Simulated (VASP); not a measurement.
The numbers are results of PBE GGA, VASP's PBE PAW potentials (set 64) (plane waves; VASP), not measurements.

A VASP calculation is set up with these files.

File POSCAR:
```
Li2Se
1
    0.0000000000     3.0000000000     3.0000000000
    3.0000000000     0.0000000000     3.0000000000
    3.0000000000     3.0000000000     0.0000000000
Li Se
2 1
Direct
  0.2500000000   0.2500000000   0.2500000000
  0.7500000000   0.7500000000   0.7500000000
  0.0000000000   0.0000000000   0.0000000000
```

### KPOINTS
```
Automatic mesh
0
gamma
  7 7 7
```

**INCAR**
```
SYSTEM = Li2Se
PREC = Accurate; ENCUT = 520; LREAL = .FALSE.
LASPH = .TRUE.; ISYM = 3
EDIFF = 1E-6; NELM = 100; ALGO = Normal
LMAXMIX = 4
ISMEAR = 0; SIGMA = 0.05
GGA = PE
ISIF = 2
LWAVE = .FALSE.; LCHARG = .FALSE.
```

POTCAR, in this order: Li_sv Se (PBE.64 set). Program: vasp_std.

The run wrote:

OSZICAR:
```
       N       E                     dE             d eps       ncg     rms          rms(c)
DAV:   1     0.356736315557E+02    0.35674E+02   -0.55462E+03   400   0.117E+03
DAV:   2    -0.534465062539E+01   -0.41018E+02   -0.39718E+02   512   0.184E+02
DAV:   3    -0.110881914450E+02   -0.57435E+01   -0.57274E+01   684   0.538E+01
DAV:   4    -0.113112802467E+02   -0.22309E+00   -0.22292E+00   588   0.120E+01
DAV:   5    -0.113147533540E+02   -0.34731E-02   -0.34727E-02   584   0.146E+00
```

### stdout
```
 POSCAR found type information on POSCAR LiSe
 POSCAR found :  2 types and       3 ions
 Reading from existing POTCAR
 Reading from existing POTCAR
 LDA part: xc-table for (Slater+PW92), standard interpolation
 POSCAR, INCAR and KPOINTS ok, starting setup
 WAVECAR not read
 entering main loop
       N       E                     dE             d eps       ncg     rms          rms(c)
DAV:   1     0.356736315557E+02    0.35674E+02   -0.55462E+03   400   0.117E+03
DAV:   2    -0.534465062539E+01   -0.41018E+02   -0.39718E+02   512   0.184E+02
DAV:   3    -0.110881914450E+02   -0.57435E+01   -0.57274E+01   684   0.538E+01
DAV:   4    -0.113112802467E+02   -0.22309E+00   -0.22292E+00   588   0.120E+01
DAV:   5    -0.113147533540E+02   -0.34731E-02   -0.34727E-02   584   0.146E+00
 -----------------------------------------------------------------------------
|                     _     ____    _    _    _____     _                     |
|                    | |   |  _ \  | |  | |  / ____|   | |                    |
|                    | |   | |_) | | |  | | | |  __    | |                    |
|                    |_|   |  _ <  | |  | | | | |_ |   |_|                    |
|                     _    | |_) | | |__| | | |__| |    _                     |
|                    (_)   |____/   \____/   \_____|   (_)                    |
|                                                                             |
|                                                                             |
|     internal error in CHECK_FULL_KPOINTS: KPOINTS_FULL not properly         |
|     initialised                                                             |
|                                                                             |
|     If you are not a developer, you should not encounter this problem.      |
|     Please submit a bug report.                                             |
|                                                                             |
 -----------------------------------------------------------------------------
```

VASP stops with an error: internal error in CHECK_FULL_KPOINTS: KPOINTS_FULL not properly initialised If you are not a developer, you should not encounter this problem. Please submit a bug report.

The compound is Li2Se in the antifluorite structure. The cell was not relaxed at this level. The run is one of a series of settings (ISYM = 3 against the base run), some of them coarse on purpose.
